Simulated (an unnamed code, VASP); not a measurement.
# Ti (0001) in two plane-wave programs

Wanted: the spread between two codes on one cell, functional and k mesh. The cell is taken from a series of runs on this material, whose earlier steps may have relaxed, scaled, displaced or heated it; both programs get it as it stands.

Method: plane waves, with VASP 6.6.1 beside it; LDA, PBEsol and RPBE, in the unnamed code.

### 1. Starting point

The cell holds 7 atoms: 7 Ti. Its edges and angles: a = 2.950 Å, b = 2.950 Å, c = 32.054 Å, α = 90.0°, β = 90.0°, γ = 60.0°. Vacuum lies along c.

Coordinates:

```xyz
7
Lattice="2.9500 0.0000 0.0000 1.4750 2.5548 0.0000 0.0000 0.0000 32.0538" Properties=species:S:1:pos:R:3
Ti    0.0000    0.0000    9.0000
Ti    2.9500    1.7032   11.3423
Ti    0.0000    0.0000   13.6846
Ti    2.9500    1.7032   16.0269
Ti    0.0000    0.0000   18.3692
Ti    2.9500    1.7032   20.7115
Ti    0.0000    0.0000   23.0538
```

### 2. VASP: single point, LDA

With cell and atoms fixed, the geometry can't cause a difference; cores, projectors, grids and the points listed under the comparison can.

Lines of VASP's logs that name or quote its potential files are left out.

File INCAR:

```
SYSTEM = Ti
PREC = Accurate
ENCUT = 400
EDIFF = 1E-06
NELM = 120
ISMEAR = -1
SIGMA = 0.1
LREAL = .FALSE.
ALGO = Normal
GGA = PW92
NBANDS = 52
LASPH = .TRUE.
LORBIT = 11
LWAVE = .FALSE.
LCHARG = .FALSE.
ISIF = 2
LDIPOL = .TRUE.
IDIPOL = 3
DIPOL = 0.5 0.5 0.5
LVHAR = .TRUE.
GGA_COMPAT = .FALSE.
NELMDL = -8
KPAR = 2
```

File POSCAR:

```
Ti
1.0
    2.9500000000      0.0000000000      0.0000000000
    1.4750000000      2.5547749412      0.0000000000
    0.0000000000      0.0000000000     32.0538000000
Ti
7
Direct
    0.0000000000      0.0000000000      0.2807779421
    0.6666666667      0.6666666667      0.3538519614
    0.0000000000      0.0000000000      0.4269259807
    0.6666666667      0.6666666667      0.5000000000
    0.0000000000      0.0000000000      0.5730740193
    0.6666666667      0.6666666667      0.6461480386
    0.0000000000      0.0000000000      0.7192220579
```

File KPOINTS:

```
Automatic mesh
0
Gamma
16 16 1
0 0 0
```

Potentials, in the order of the species: Ti_sv (LDA family, release 64).

Run with:

```sh
mpirun -np 2 vasp_std
```

Numbers of over 12 decimals in the logs are rounded to 6 here.

The program printed:

```text
[banner, memory and clock lines left out]
running    2 mpi-ranks, on    1 nodes
 distrk:  each k-point on    1 cores,    2 groups
 distr:  one band on    1 cores,    1 groups

 POSCAR found type information on POSCAR Ti
 POSCAR found :  1 types and       7 ions
|                                                                             |
|               ----> ADVICE to this user running VASP <----                  |
|                                                                             |
|     You enforced a specific xc type in the INCAR file but a different       |
|     [... a line on the potential file left out ...]
|     I HOPE YOU KNOW WHAT YOU ARE DOING!                                     |
|                                                                             |

 LDA part: xc-table for (Slater(with rela. corr.)+PW92), standard interpolation
 POSCAR, INCAR and KPOINTS ok, starting setup
 FFT: planning ... GRIDC
 FFT: planning ... GRID_SOFT
 FFT: planning ... GRID
 WAVECAR not read
 entering main loop
       N       E                     dE             d eps       ncg     rms          rms(c)
DAV:   1     0.100693864923E+04    0.10069E+04   -0.41196E+04  3488   0.149E+03
DAV:   2     0.802760878052E+02   -0.92666E+03   -0.91049E+03  3216   0.510E+02
DAV:   3    -0.398737899178E+02   -0.12015E+03   -0.11669E+03  5008   0.161E+02
DAV:   4    -0.642282524029E+02   -0.24354E+02   -0.24088E+02  4720   0.578E+01
DAV:   5    -0.668271663875E+02   -0.25989E+01   -0.25926E+01  4968   0.168E+01
DAV:   6    -0.669010116537E+02   -0.73845E-01   -0.73678E-01  4736   0.360E+00
DAV:   7    -0.669057412598E+02   -0.47296E-02   -0.47245E-02  5016   0.660E-01
DAV:   8    -0.669058247742E+02   -0.83514E-04   -0.83267E-04  4556   0.102E-01    0.216E+01
DAV:   9    -0.154915684228E+03   -0.88010E+02   -0.63911E+02  5228   0.987E+01    0.587E+01
DAV:  10    -0.500765593867E+02    0.10484E+03   -0.53956E+02  4768   0.585E+01    0.122E+01
DAV:  11    -0.583467282319E+02   -0.82702E+01   -0.12984E+02  4604   0.353E+01    0.989E+00
DAV:  12    -0.579117851721E+02    0.43494E+00   -0.15711E+01  4396   0.146E+01    0.629E+00
DAV:  13    -0.578920789623E+02    0.19706E-01   -0.21181E+00  4728   0.845E+00    0.599E+00
DAV:  14    -0.576257785602E+02    0.26630E+00   -0.82598E-01  4552   0.537E+00    0.490E+00
[...]
DAV:  28    -0.573163089788E+02   -0.17442E-04   -0.84767E-06  3152   0.184E-02    0.240E-03
DAV:  29    -0.573163167430E+02   -0.77641E-05   -0.15620E-06  2168   0.884E-03    0.187E-03
DAV:  30    -0.573163232122E+02   -0.64693E-05   -0.15269E-06  2184   0.757E-03    0.254E-03
DAV:  31    -0.573163247110E+02   -0.14987E-05   -0.81997E-07  1972   0.521E-03    0.113E-03
DAV:  32    -0.573163275111E+02   -0.28001E-05   -0.44552E-07  1936   0.224E-03    0.916E-04
DAV:  33    -0.573163298876E+02   -0.23765E-05   -0.41097E-07  1868   0.373E-03    0.878E-04
DAV:  34    -0.573163310108E+02   -0.11232E-05   -0.25718E-07  1820   0.168E-03    0.617E-04
DAV:  35    -0.573163315525E+02   -0.54164E-06   -0.19939E-07  1812   0.105E-03
   1 F= -.57316332E+02 E0= -.57116966E+02  d E =-.398732E+00
```

OUTCAR, selected parts (step 2):

```text
ion  position               nearest neighbor table
   1  0.000  0.000  0.281-   2 2.90   2 2.90   2 2.90
   2  0.667  0.667  0.354-   1 2.90   3 2.90   1 2.90   3 2.90   1 2.90   3 2.90
   3  0.000  0.000  0.427-   2 2.90   4 2.90   2 2.90   4 2.90   2 2.90   4 2.90
   4  0.667  0.667  0.500-   3 2.90   5 2.90   3 2.90   5 2.90   3 2.90   5 2.90
   5  0.000  0.000  0.573-   4 2.90   6 2.90   4 2.90   6 2.90   4 2.90   6 2.90
   6  0.667  0.667  0.646-   7 2.90   5 2.90   7 2.90   5 2.90   7 2.90   5 2.90
   7  0.000  0.000  0.719-   6 2.90   6 2.90   6 2.90

  LATTYP: Found a hexagonal cell.
 ALAT       =     2.9500000000
 C/A-ratio  =    10.8656949151

 Subroutine GETGRP returns: Found 12 space group operations
 (whereof 12 operations were pure point group operations)

The static configuration has the point symmetry D_3h.

 Found     30 irreducible k-points:

   k-points           NKPTS =     30   k-points in BZ     NKDIM =     30   number of bands    NBANDS=     52

   dimension x,y,z NGX =    20 NGY =   20 NGZ =  210
   dimension x,y,z NGXF=    40 NGYF=   40 NGZF=  420

   ENCUT  =  400.0 eV  29.40 Ry    5.42 a.u.   4.81  4.81 52.27*2*pi/ulx,y,z

   NELECT =      84.0000    total number of electrons

 k-points in reciprocal lattice and weights: Automatic mesh
   0.00000000  0.00000000  0.00000000       0.004
   0.06250000  0.00000000  0.00000000       0.023
   0.12500000  0.00000000  0.00000000       0.023
   0.18750000  0.00000000  0.00000000       0.023
   0.25000000  0.00000000  0.00000000       0.023
   0.31250000 -0.00000000  0.00000000       0.023
   0.37500000  0.00000000  0.00000000       0.023
   0.43750000  0.00000000  0.00000000       0.023
   0.50000000  0.00000000  0.00000000       0.012
[...]
-0.37500000  0.25000000  0.00000000       0.023
  -0.37500000  0.31250000  0.00000000       0.023

 dipolmoment           0.000000      0.000000     -0.000000 electrons x Angstroem

 average (electrostatic) potential at core
       1 -78.9527       2 -78.7618       3 -78.7593       4 -78.7894       5 -78.7593
       6 -78.7618       7 -78.9527

 E-fermi :   1.9108

 k-point     1 :       0.0000    0.0000    0.0000
  band No.  band energies     occupation
    ...
     33      -1.5321      2.00000
     34      -0.9877      2.00000
     35      -0.7386      2.00000
     36       1.7853      1.55634
     37       1.8311      1.37892
     38       2.0698      0.33883
     39       2.1927      0.11262
     40       2.3856      0.01720
     41       2.5160      0.00470
     42       2.5449      0.00352
    ...

 k-point     2 :       0.0625    0.0000    0.0000
  band No.  band energies     occupation
    ...
     34      -0.8923      2.00000
     35      -0.6485      2.00000
     36       1.7520      1.66074
     37       1.8238      1.40954
     38       1.9545      0.78518
     39       2.1375      0.18793
     40       2.2590      0.05966
     41       2.4084      0.01372
     42       2.4526      0.00884
     43       2.4775      0.00689
    ...

 k-point     3 :       0.1250    0.0000    0.0000
  band No.  band energies     occupation
    ...
     35      -0.3965      2.00000
     36       1.5956      1.91800
     37       1.6346      1.88122
     38       1.8196      1.42691
     39       1.9049      1.02969
     40       2.0512      0.39445
     41       2.1411      0.18189
     42       2.2102      0.09547
     43       2.2471      0.06699
     44       2.3250      0.03131
    ...

  Total       -9.4989433     -9.4989433     -9.1422455      0.0000000      0.0000000     -0.0000000
  in kB      -62.9987151    -62.9987151    -60.6330305      0.0000000      0.0000000     -0.0000000
  external PRESSURE =     -62.2101536 kB  Pullay stress =       0.0000000 kB

  energy-cutoff  :      400.00
  volume of cell :      241.58
      direct lattice vectors                 reciprocal lattice vectors
     2.950000000  0.000000000  0.000000000     0.338983051 -0.195711956  0.000000000
     1.475000000  2.554774941  0.000000000     0.000000000  0.391423911  0.000000000
     0.000000000  0.000000000 32.053800000     0.000000000  0.000000000  0.031197549

 POSITION                                       TOTAL-FORCE (eV/Angst)
 -----------------------------------------------------------------------------------
      0.00000      0.00000      9.00000        -0.000000      0.000000      0.948794
      2.95000      1.70318     11.34230         0.000000      0.000000     -0.544148
      0.00000      0.00000     13.68460        -0.000000      0.000000      0.067844
      2.95000      1.70318     16.02690        -0.000000     -0.000000      0.000000
      0.00000      0.00000     18.36920        -0.000000      0.000000     -0.067844
      2.95000      1.70318     20.71150         0.000000      0.000000      0.544148
      0.00000      0.00000     23.05380        -0.000000      0.000000     -0.948794
 -----------------------------------------------------------------------------------
    total drift:                               -0.000002     -0.000001     -0.000000

  FREE ENERGIE OF THE ION-ELECTRON SYSTEM (eV)
  ---------------------------------------------------
  free  energy   TOTEN  =       -57.3163315525 eV

  energy  without entropy=      -56.9175994784  energy(sigma->0) =      -57.11696552

 vacuum level on the upper side and lower side of the slab         6.501         6.501

 total charge
# of ion       s       p       d       tot
------------------------------------------
    1        2.248   6.057   1.903  10.209
    2        2.245   6.115   1.894  10.254
    3        2.247   6.113   1.902  10.261
    4        2.247   6.112   1.902  10.260
    5        2.247   6.113   1.902  10.261
    6        2.245   6.115   1.894  10.254
    7        2.248   6.057   1.903  10.209
--------------------------------------------------
tot         15.726  42.682  13.300  71.708

[... 3 further parts left out ...]
```

### 3. The unnamed code: single point, LDA

The unnamed code runs on its default PAW (the set named soft_2) files.

The same cell, functional (in two slightly different forms), mesh and smearing now go to the unnamed code, which takes its cutoff from its data sets.

File input.yaml:

```yaml
crystal:
  lattice:
    - [2.95, 0.0, 0.0]
    - [1.475, 2.5547749412, 0.0]
    - [0.0, 0.0, 32.0538]
  atoms:
    - { symbol: Ti, position: [0.0, 0.0, 0.2807779421] }
    - { symbol: Ti, position: [0.6666666667, 0.6666666667, 0.3538519614] }
    - { symbol: Ti, position: [0.0, 0.0, 0.4269259807] }
    - { symbol: Ti, position: [0.6666666667, 0.6666666667, 0.5] }
    - { symbol: Ti, position: [0.0, 0.0, 0.5730740193] }
    - { symbol: Ti, position: [0.6666666667, 0.6666666667, 0.6461480386] }
    - { symbol: Ti, position: [0.0, 0.0, 0.7192220579] }
kpoints:
  mp_grid: { grid: [16, 16, 1] }
hamiltonian:
  xc: lda
scf:
  occupations: { method: fermi_dirac, width: 0.1 }
  convergence: { dr2_threshold: 1.0e-09 }
efield:
  axis: 3
  dipole_correction: true
  ramp_position: 0.97
  ramp_width: 0.06
output:
  write_potential: true
  write_density: true
  volumetric_format: npy
```

Run with:

```sh
dft run input.yaml --threads 2 --pin off --max-ram 3072MiB --backend cpu --events-out ev --progress --plain --runs-dir out
```

The program printed:

```text
Engine: dft, aarch64-unknown-linux-gnu
Pseudopotentials: kind: paw
Pseudopotential: Ti, paw, valence charge 12, recommended cutoff 420 eV (normal), Ti.paw
Functional definition: SPW92
  exchange = slater_x
  correlation = pw_c
Crystal: 7 atoms, lattice volume = 241.576 Å³
Basis set: ecut = 420 eV, 4655 PW (Γ)
Bands: 51, of which v1, the nominal top of the filled ones, is band 42 counted from 1 (41 counted from 0)
Symmetry: 6 space group operations
k-points: 30 of 256 (time reversal used)
Non-local potential: Ti, projectors of the file, l = 0: 3, l = 1: 2, l = 2: 3, l = 3: 1
PAW form: soft (Blöchl's): semilocal exchange-correlation on the pseudo side does not see the compensation charge
PAW frozen core: Ti, regenerated for the run's functional, and the local potential with it (the file was generated under x = pbe(κ = 0.804, μ = 0.219515), c = pbe(β = 0.066725))
PAW one-centre angular grid: Ti, 590 points (default); XC on 64 Gauss nodes
Initial density: superposition of atomic densities (neutral atoms: chi_scale 0, normalization atom), corrected by the library's trained network
Initial wavefunctions: pseudopotential atomic-orbital guess
Functional: x = slater, c = lda
SCF iter   1: F=—  HF=-17149.765560 eV  |F-HF|=—  |Δ(HF+E_count)|=         —  Δρ=1.25e-2  dr2=9.12e0  ethr=1.77e-3  p=0.000 e·Å  D=1.58e-13 V/Å  ΔV_dip=-0.00 eV  dr2_dipole=2.65e-6  V_vac-E_F(+/−)=4.45/4.45 eV  ⟨swp⟩=9.4  Hψ=7049  notcnv=0
efield: sawtooth ramp at fractional position 0.9700 (set: `efield.ramp_position`, or a place that a band, a saddle search or an elastic batch's reference lends), width 0.0600; the density the first Hamiltonian is built on has a dipole p = 0.000 e·Å; the dipole correction subtracts the counter field D = 1.58e-13 V/Å, which shifts the + side's vacuum level by -0.00 eV against the − side's; the planar-averaged density in the ramp window peaks in size at 4.8e-5 e/Å³
preconditioner: auto → LDOS  [metal: Δε(μ)=0.038 eV  Ē_g=2.181 eV  σ=0.100 eV  W_gap=0.09  n_scr=22 (ndim 8)  ℏωp=12.6 eV  f_vac=0.440  D(μ)=12.53/eV (n_scr^D=144)  β→1.0]
SCF iter   2: F=—  HF=-17149.699240 eV  |F-HF|=—  |Δ(HF+E_count)|=   6.63e-2  Δρ=2.73e-3  dr2=2.79e-2  ethr=1.77e-3  p=-0.000 e·Å  D=-1.99e-6 V/Å  ΔV_dip=0.00 eV  dr2_dipole=3.71e-7  V_vac-E_F(+/−)=4.59/4.59 eV  ⟨swp⟩=1.7  Hψ=1806  notcnv=0
SCF iter   3: F=—  HF=-17149.696435 eV  |F-HF|=—  |Δ(HF+E_count)|=   2.80e-3  Δρ=1.19e-3  dr2=7.68e-3  ethr=3.32e-5  p=-0.000 e·Å  D=-3.61e-7 V/Å  ΔV_dip=0.00 eV  dr2_dipole=6.57e-10  V_vac-E_F(+/−)=4.58/4.58 eV  ⟨swp⟩=3.5  Hψ=3629  notcnv=0
SCF iter   4: F=—  HF=-17149.695739 eV  |F-HF|=—  |Δ(HF+E_count)|=   6.96e-4  Δρ=1.86e-4  dr2=2.19e-4  ethr=9.14e-6  p=-0.000 e·Å  D=-6.60e-7 V/Å  ΔV_dip=0.00 eV  dr2_dipole=4.15e-9  V_vac-E_F(+/−)=4.59/4.59 eV  ⟨swp⟩=2.6  Hψ=2293  notcnv=0
SCF iter   5: F=—  HF=-17149.695760 eV  |F-HF|=—  |Δ(HF+E_count)|=   2.09e-5  Δρ=9.49e-5  dr2=2.16e-5  ethr=2.60e-7  p=-0.000 e·Å  D=-2.33e-7 V/Å  ΔV_dip=0.00 eV  dr2_dipole=2.77e-10  V_vac-E_F(+/−)=4.59/4.59 eV  ⟨swp⟩=2.4  Hψ=2218  notcnv=0
SCF iter   6: F=—  HF=-17149.695757 eV  |F-HF|=—  |Δ(HF+E_count)|=   3.19e-6  Δρ=2.84e-5  dr2=3.03e-6  ethr=2.57e-8  p=-0.000 e·Å  D=-8.24e-8 V/Å  ΔV_dip=0.00 eV  dr2_dipole=1.92e-13  V_vac-E_F(+/−)=4.59/4.59 eV  ⟨swp⟩=3.0  Hψ=3494  notcnv=0
SCF iter   7: F=—  HF=-17149.695903 eV  |F-HF|=—  |Δ(HF+E_count)|=   1.46e-4  Δρ=7.68e-6  dr2=1.80e-7  ethr=3.60e-9  p=-0.000 e·Å  D=-4.15e-8 V/Å  ΔV_dip=0.00 eV  dr2_dipole=2.54e-11  V_vac-E_F(+/−)=4.59/4.59 eV  ⟨swp⟩=2.4  Hψ=2264  notcnv=0
SCF iter   8: F=—  HF=-17149.695903 eV  |F-HF|=—  |Δ(HF+E_count)|=   1.34e-7  Δρ=2.51e-6  dr2=1.97e-8  ethr=2.14e-10  p=-0.000 e·Å  D=-1.62e-8 V/Å  ΔV_dip=0.00 eV  dr2_dipole=3.41e-12  V_vac-E_F(+/−)=4.59/4.59 eV  ⟨swp⟩=3.1  Hψ=2883  notcnv=0
SCF iter   9: F=—  HF=-17149.695903 eV  |F-HF|=—  |Δ(HF+E_count)|=   1.54e-8  Δρ=7.87e-7  dr2=2.67e-9  ethr=2.35e-11  p=-0.000 e·Å  D=-1.37e-8 V/Å  ΔV_dip=0.00 eV  dr2_dipole=1.40e-13  V_vac-E_F(+/−)=4.59/4.59 eV  ⟨swp⟩=3.2  Hψ=3476  notcnv=0
SCF iter  10: F=-17149.695903 eV  HF=-17149.695903 eV  |F-HF|=2.44e-10  |Δ(HF+E_count)|=   2.91e-9  Δρ=3.22e-7  dr2=4.77e-10  ethr=1.19e-12  p=-0.000 e·Å  D=-4.32e-9 V/Å  ΔV_dip=0.00 eV  dr2_dipole=4.66e-14  V_vac-E_F(+/−)=4.59/4.59 eV  ⟨swp⟩=5.0  Hψ=3341  notcnv=0
SCF 1 converged in 10 iterations: F = -17149.695903 eV  dr2 = 4.77e-10
  greatest PAW one-centre occupation: 0.999 electrons in one spin orbital (limit 2), on the Ti atom at site 2 (counted from 0), in its partial waves of l = 0
WARN: The output density's exchange-correlation potential varies sharply where the density is thin. Do not read a vacuum level from v_tot or v_xc, or from such a field of the output density. On a cell that repeats whose density bears no net charge and no dipole along the vacuum's axis use v_es (v_loc + v_h of the components); under efield.dipole_correction with no amplitude use v_es + v_field, which holds any externa [...]
SCF converged after 10 iterations
Free energy (F): -17149.695903 eV
Harris-Foulkes:  -17149.695903 eV  (|F-HF|=2.44e-10)
Internal energy: -17149.298598 eV  (E = F + TS)
E sigma→0 (E₀):  -17149.497250 eV
Entropy (-TS):   -0.397305 eV (-56.758 meV/atom)
Fermi energy:    4.408611 eV
Dipole field:    D = 0.000000 V/Å  (p = 0.000000 e·Å, saw-weighted, corrected)
Work function:   Φ+ = 4.5930 eV   Φ− = 4.5931 eV
Levels:          The Fermi level and band energies are counted from a zero that moves with the ramp; work functions are not
--- Per-component energies (eV) ---
  E_band       = -1833.574714
  E_kinetic    = 1898.092334
  E_local      = -115373.857712  (includes V_loc(G=0)·N_el)
  E_nonlocal   = 86.453626
  E_hartree    = 56800.530925
  E_xc         = -670.956057
  E_vxc        = -844.052067  (∫ρ·V_xc dr)
  E_paw        = -6992.665698  (= ΣΔE_a)
  E_vpaw       = -1201.279096  (= ΣTr[D̂ρ^β])
  E_aug_tail   = 0.000685  (compensation charges beyond the density's cutoff)
  E_efield     = 0.000000  (sawtooth field / dipole correction)
  E_vefield    = 0.000000  (∫n·V_field dr)
  E_ewald      = 47100.821647
  E_core_change = 2.281652  (= ΣΔE_core)
  E_smearing   = -0.397305  (= −TS)
  E_closure    = 0.000000  (closes the sum)
  Σ components = -17149.695903   (vs F -17149.695903, Δ=0.00e0)
--- Band table (eV; the first three rows and the last of 30) ---
  k-point 0: bands = [... 38 lower, 4.6917, 4.8761, 5.0176, 5.0469, 5.0469, 5.0681, 5.0681, 5.1353, ... 5 higher]
  k-point 1: bands = [... 38 lower, 4.6336, 4.7554, 4.9031, 4.9544, 4.9742, 5.0060, 5.0495, 5.1070, ... 5 higher]
  k-point 2: bands = [... 38 lower, 4.3992, 4.5440, 4.6423, 4.7117, 4.7470, 4.8253, 4.9573, 5.1305, ... 5 higher]
  k-point 29: bands = [... 38 lower, 3.4304, 3.7540, 3.7801, 4.2188, 4.3048, 4.3838, 4.5140, 4.5304, ... 5 higher]
```

Run time: 63 s. Hardware: 2 threads of Arm Neoverse N1, shared host.

### 4. Comparison

Known differences besides the potentials themselves: the cutoff is 420 eV in the unnamed code and 400 eV in VASP; VASP's log shows a relativistic correction to its local exchange, the unnamed code's none. Total energies have different zeros and are not compared.

The two programs side by side:

| quantity | unnamed code | VASP | difference |
| --- | --- | --- | --- |
| work function, lower of the two faces (eV) | 4.59 | 4.59 | 0.00 |
| work function, higher of the two faces (eV) | 4.59 | 4.59 | 0.00 |

Where the cell holds vacuum, a pressure given here is an average over it and none of the material.

### 5. The unnamed code: single point, PBEsol

With cell and atoms fixed, the geometry can't cause a difference; cores, projectors, grids and the points listed under the comparison can.

The cell is taken from a series of runs on this material, whose earlier steps may have relaxed, scaled, displaced or heated it; both programs get it as it stands.

Edit input.yaml of step 3 so:

```diff
@@ -16,3 +16,3 @@
 hamiltonian:
-  xc: lda
+  xc: pbesol
 scf:
```

The program printed:

```text
[...]
Crystal: 7 atoms, lattice volume = 241.576 Å³
Basis set: ecut = 420 eV, 4655 PW (Γ)
Bands: 51, of which v1, the nominal top of the filled ones, is band 42 counted from 1 (41 counted from 0)
Symmetry: 6 space group operations
k-points: 30 of 256 (time reversal used)
[...]
k-point 0: bands = [... 38 lower, 4.8411, 4.9825, 5.1697, 5.2275, 5.2275, 5.2285, 5.2493, 5.2493, ... 5 higher]
  k-point 1: bands = [... 38 lower, 4.7630, 4.9006, 5.0093, 5.1310, 5.1319, 5.1822, 5.2212, 5.2876, ... 5 higher]
  k-point 2: bands = [... 38 lower, 4.5267, 4.6601, 4.8159, 4.8846, 4.9144, 4.9957, 5.1310, 5.3062, ... 5 higher]
  k-point 29: bands = [... 38 lower, 3.5724, 3.8988, 3.9325, 4.3499, 4.4481, 4.5298, 4.6670, 4.6869, ... 5 higher]
[key lines of the parts left out:]
SCF converged after 11 iterations
Free energy (F): -17315.173219 eV
Fermi energy:    4.561869 eV
Dipole field:    D = 0.000000 V/Å  (p = 0.000000 e·Å, saw-weighted, corrected)
Work function:   Φ+ = 4.4810 eV   Φ− = 4.4809 eV
```

Elapsed: 62 s, on 2 threads of Arm Neoverse N1, shared host.

(Part 1 of 2 ends here.)

[Lines on the potential files, build, host, timing and source positions are cut from VASP's logs without a mark.]

[Logs are printed without paths, hosts, clocks, repeated set-up lines and the standing remarks that a program may print on its own settings, such as how far it seeks lower states.]

[Hosts, paths, dates, database ids (printed as entryN), source tags and the programs' standing remarks are cut or masked in the printed files.]

[VASP runs that did not converge can be left out without a line of their own.]
